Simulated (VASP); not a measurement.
# From one sheet to two: 1T-ZrSe2 monolayer, part 2 of 2

Aim: relax 1T-ZrSe2 monolayer, place its levels against the vacuum, then find how two sheets stack and bind.

VASP 6.6.1, plane waves and PAW; the level of theory is named at each step.

So far. Step 12 (A rigid stacking): Energy at zero smearing: -41.09454 eV.

## (13) Relaxing the bilayer

The lowest stacking relaxes at the monolayer's lattice.

INCAR

```
SYSTEM = ZrSe2
PREC = Normal
ENCUT = 350
EDIFF = 1E-06
NELM = 120
ISMEAR = 0
SIGMA = 0.03
LREAL = .FALSE.
ALGO = Fast
GGA = PE
IVDW = 12
NBANDS = 30
LASPH = .TRUE.
LORBIT = 11
LWAVE = .FALSE.
LCHARG = .FALSE.
KPAR = 4
IBRION = 2
NSW = 50
ISIF = 2
EDIFFG = -0.015
POTIM = 0.4
MAXMIX = 40
IDIPOL = 3
LDIPOL = .TRUE.
DIPOL = 0.5 0.5 0.5
```

POSCAR

```
ZrSe2
1.0
    3.7511859214      0.0000000000      0.0000000000
   -1.8755929607      3.2486223022      0.0000000000
    0.0000000000      0.0000000000     26.4882414904
Zr Se
2 4
Direct
    0.0000000000      0.0000000000      0.3811902900
    0.0000000000      0.0000000000      0.6188097100
    0.3333333300      0.6666666700      0.3208971000
    0.6666666700      0.3333333300      0.4414834700
    0.3333333300      0.6666666700      0.5585165300
    0.6666666700      0.3333333300      0.6791029000
```

KPOINTS

```
Automatic mesh
0
Gamma
9 9 1
0 0 0
```

The projector-augmented-wave data sets are Zr_sv and Se (PBE family, release 64).

Started as:

```console
$ mpirun -np 4 vasp_std
```

Wall time 5.1 min (4 MPI ranks of Intel Xeon Platinum 8259CL at 2.50GHz (Skylake/Cascade Lake), shared host); peak memory 0.98 GiB.

Step by step:

```
step  energy less that of the first step (eV)  largest force (eV/Å)
   1                                   0.0000                0.0554
   2                                  -0.0004                0.0487
   3                                  -0.0011                0.0669
   4                                  -0.0006                0.1701
   5                                  -0.0012                0.0989
   6                                  -0.0015                0.0963
   7                                  -0.0022                0.0916
   8                                  -0.0033                0.0847
   9                                  -0.0041                0.1244
  10                                  -0.0045                0.1252
  11                                  -0.0051                0.1208
  12                                  -0.0063                0.1093
  13                                  -0.0082                0.1145
  14                                  -0.0113                0.0849
  15                                  -0.0139                0.0353
  16                                  -0.0139                0.0379
  17                                  -0.0140                0.0113
```

The atoms that moved most (Å):

```
atom     dx     dy      dz  length
 Zr2  0.000  0.000  -0.120   0.120
 Zr1  0.000  0.000   0.120   0.120
 Se3  0.000  0.000   0.118   0.118
 Se6  0.000  0.000  -0.118   0.118
 Se4  0.000  0.000   0.117   0.117
 Se5  0.000  0.000  -0.117   0.117
```

Final coordinates:

```xyz
6
Lattice="3.7512 0.0000 0.0000 -1.8756 3.2486 0.0000 0.0000 0.0000 26.4882" Properties=species:S:1:pos:R:3
Zr    0.0000    0.0000   10.2168
Zr    0.0000    0.0000   16.2715
Se    0.0000    2.1657    8.6179
Se    1.8756    1.0829   11.8113
Se    0.0000    2.1657   14.6769
Se    1.8756    1.0829   17.8704
```

This step gave:

```
electronic cycles              : 209
free energy (TOTEN)            : -41.13 eV
Fermi energy                   : -0.6686 eV
dipole moment                  : 0, 0, 0 e·Å
gap on the k-mesh              : 0.3022 eV
least direct gap on the k-mesh : 1.056 eV
```

The run ended after 17 ionic steps, 0.014 eV below its first step, once the forces on the free atoms met EDIFFG = -0.015.

## (14) Levels and bands of the bilayer

The same static run as for one sheet shows what the neighbour does to the levels.

Changes to INCAR since step 13:

```diff
@@ -17,8 +17,2 @@
 KPAR = 4
-IBRION = 2
-NSW = 50
-ISIF = 2
-EDIFFG = -0.015
-POTIM = 0.4
-MAXMIX = 40
 IDIPOL = 3
@@ -26 +20,4 @@
 DIPOL = 0.5 0.5 0.5
+LVHAR = .TRUE.
+LVACPOTAV = .TRUE.
+NEDOS = 1500
```

POSCAR

```
ZrSe2
1.0
    3.7511859214      0.0000000000      0.0000000000
   -1.8755929607      3.2486223022      0.0000000000
    0.0000000000      0.0000000000     26.4882414904
Zr Se
2 4
Direct
    0.0000000000      0.0000000000      0.3857089665
    0.0000000000      0.0000000000      0.6142910335
    0.3333333300      0.6666666700      0.3253470768
    0.6666666700      0.3333333300      0.4459071837
    0.3333333300      0.6666666700      0.5540928163
    0.6666666700      0.3333333300      0.6746529232
```

KPOINTS is that of step 13.

KPOINTS_OPT

```
Line mode
14
Line-mode
Reciprocal
  0.00000000   0.00000000   0.00000000 GAMMA
  0.50000000   0.00000000   0.00000000 M

  0.50000000   0.00000000   0.00000000 M
  0.33333333   0.33333333   0.00000000 K

  0.33333333   0.33333333   0.00000000 K
  0.00000000   0.00000000   0.00000000 GAMMA
```

Started as:

```console
$ mpirun -np 4 vasp_std
```

Run time: 78 s. Hardware: 4 MPI ranks; peak memory 1.1 GiB; 4.6 min of CPU time.

This step gave:

- electronic cycles: 28
- Fermi energy: -0.6804 eV
- least gap on mesh and path: 0.2797 eV
- least direct gap on mesh and path: 1.059 eV
- vacuum levels: 4.683, 4.683 eV
- ionisation potentials of the upper and lower face: 5.499, 5.499 eV
- electron affinities of the upper and lower face: 5.219, 5.219 eV

The electronic bands at the labelled points (eV, zero at the valence-band top; v1 is the highest filled band, c1 the lowest empty one):

```
          point     v4     v3     v2     v1    c1    c2    c3    c4
              Γ  -0.13  -0.13   0.00   0.00  1.06  1.06  1.08  1.08
0.46 of the way  -1.08  -1.06  -0.90  -0.64  0.79  0.83  2.09  2.14
              M  -1.96  -1.27  -1.23  -1.00  0.28  0.40  2.63  2.63
0.54 of the way  -2.39  -2.11  -1.79  -1.57  1.13  1.33  2.53  2.57
              K  -2.32  -2.14  -2.14  -1.92  1.86  1.89  2.23  2.23
0.46 of the way  -1.95  -1.95  -1.09  -0.97  1.28  1.40  1.68  1.90
              Γ  -0.13  -0.13   0.00   0.00  1.06  1.06  1.08  1.08
```

Of the projections kept (Zr, Se), the largest for each band there; the rest of the weight can lie on other orbitals:

```
point       v4       v3       v2       v1       c1       c2       c3       c4
    Γ  Se 0.98  Se 0.98  Se 0.98  Se 0.98  Zr 0.95  Zr 0.95  Zr 0.95  Zr 0.95
    M  Se 0.90  Se 0.93  Se 0.94  Se 0.95  Zr 0.81  Zr 0.76  Zr 0.99  Zr 0.99
    K  Se 0.73  Se 0.70  Se 0.70  Se 0.92  Zr 0.94  Zr 0.95  Zr 0.82  Zr 0.82
    Γ  Se 0.98  Se 0.98  Se 0.98  Se 0.98  Zr 0.95  Zr 0.95  Zr 0.95  Zr 0.95
```

The planar average of the electrostatic potential oscillates, so the rows of the table below give means over windows of 1.94 Å about each position, cut where the curve ends. Its maxima inside the range that stand out by 2 % of the span (Å: eV): 9.4: -5.80, 11.1: -5.96, 13.2: 4.20, 15.3: -5.96, 17.1: -5.80. Its minima: 8.8: -7.37, 10.2: -13.6, 11.6: -7.50, 14.9: -7.50, 16.3: -13.6, 17.7: -7.37.

Zero at the Fermi level. Table of planar average of the electrostatic potential by height; means over each step:

height (Å), planar average of the electrostatic potential (eV) and a bar from the least value:
```
     0.97        5.4 ##############################
     2.91        5.4 ##############################
     4.85        5.4 ##############################
     6.79        4.8 #############################
     8.73       -5.4 ########
    10.67       -9.6 
    12.61       -0.5 ##################
    14.55       -4.2 ###########
    16.49       -9.6 
    18.43       -1.7 ################
    20.37        5.3 ##############################
    22.31        5.4 ##############################
    24.25        5.4 ##############################
    26.19        5.4 ##############################
```

Density of states in the PAW spheres, an atom over height of the layer and energy from the Fermi level.

Ten even steps from '_' (0.00 states/eV) to '@' (1.22 states/eV), each cell a mean:
```
__::____::__
____________
____________
::__::::__::
++::++++::++
==..====..==
**::====::**
************
%%@@@@@@@@%%
==--::::--==
++--------++
--::====::--
::::====::::
............
____________
____________
____________
____________
____________
____________
____________
____________
```
Columns: height of the layer (Å) from 8.6 to 17.9 (not evenly spaced); rows upwards: energy from the Fermi level (eV) from -7.9 to 0.5.

The map of layer states is cut here 0.5 eV above the Fermi level, so it leaves out the states above that.

The vacuum level lies 5.50 eV above the highest filled level at the upper face; both faces agree, as the slab has next to no dipole.

The program found no field-free point at its default tolerance, but its printed level agrees with the flat part of the planar average.

## (15) Putting the energies together

This step: monolayer and bilayer, PBE + D3(BJ); plane waves and PAW (VASP 6.6.1).

Derived from the runs above.

Numbers from this step:

- polarisability per area of the slab or monolayer: 0.4193 Å
- gap with spin orbit: 0.2041 eV
- binding energy: -26.90 meV/Å²
- interlayer gap: 2.866 Å
- bilayer gap: 0.2797 eV
- bilayer level below vacuum: 5.499 eV
- lattice a: 3.751 Å
- lattice b: 3.751 Å
- thickness: 3.194 Å
- monolayer gap: 0.3601 eV
- ionisation potential at the upper face: 5.507 eV

VASP counts both for electrons: a positive EFIELD is a field along -c, and a positive dipole, in electrons times A, points along -c. Field, by row:

```
EFIELD (eV/Å)  dipole along z of the monolayer (e Å)  energy change of the monolayer (eV)
         -0.1                               -0.03549                            -0.001776
            0                                      0                                    0
          0.1                                0.03548                            -0.001776
```

Rigid sheets, 3.1 Å apart. Stackings, by row:

```
                              stacking  energy above the lowest (meV/Å²)
     same orientation, shift 0.00 0.00                                 0
turned by 180 degrees, shift 0.33 0.67                             1.403
     same orientation, shift 0.67 0.33                             2.679
turned by 180 degrees, shift 0.00 0.00                             11.41
     same orientation, shift 0.33 0.67                             11.51
```

The polarisability is the slope of the dipole against the field, as a volume for each unit of area.

## (16) What came out

```json
{
 "lattice a": "3.75 Å",
 "monolayer gap": "0.360 eV",
 "gap with spin orbit": "0.204 eV",
 "binding energy": "-26.9 meV/Å²",
 "interlayer gap": "2.87 Å",
 "bilayer gap": "0.280 eV",
 "polarisability per area of the slab or monolayer": "0.419 Å"
}
```

**Reading.** The monolayer relaxes to a = 3.751 Å and has a gap of 0.36 eV (0.20 eV with spin-orbit coupling). The ionisation potential is 5.51 eV at both faces. Of 5 rigid stackings the lowest has the upper sheet in the same orientation and shifted by (0.00, 0.00) in cell vectors, and the highest lies 11.5 meV/Å² above it. Relaxed, the sheets lie 2.87 Å apart and bind by 26.9 meV/Å². The second sheet narrows the gap, to 0.28 eV. All runs are without spin polarisation. The bilayer keeps the monolayer's lattice, and only high-symmetry stackings were tried. Semilocal gaps are too small. Levels against the vacuum, binding and the bilayer's gap are without spin-orbit coupling.

[Lines on the potential files, build, host, timing and source positions are cut from VASP's logs without a mark.]

[Logs are printed without paths, hosts, clocks, repeated set-up lines and the standing remarks that a program may print on its own settings, such as how far it seeks lower states.]

[Hosts, paths, dates, database ids (printed as entryN), source tags and the programs' standing remarks are cut or masked in the printed files.]

[Runs that stopped without an error message from VASP are left out.]

[In band tables of VASP the shares of atoms and orbitals are scaled to a sum of 1 inside the atoms' spheres.]
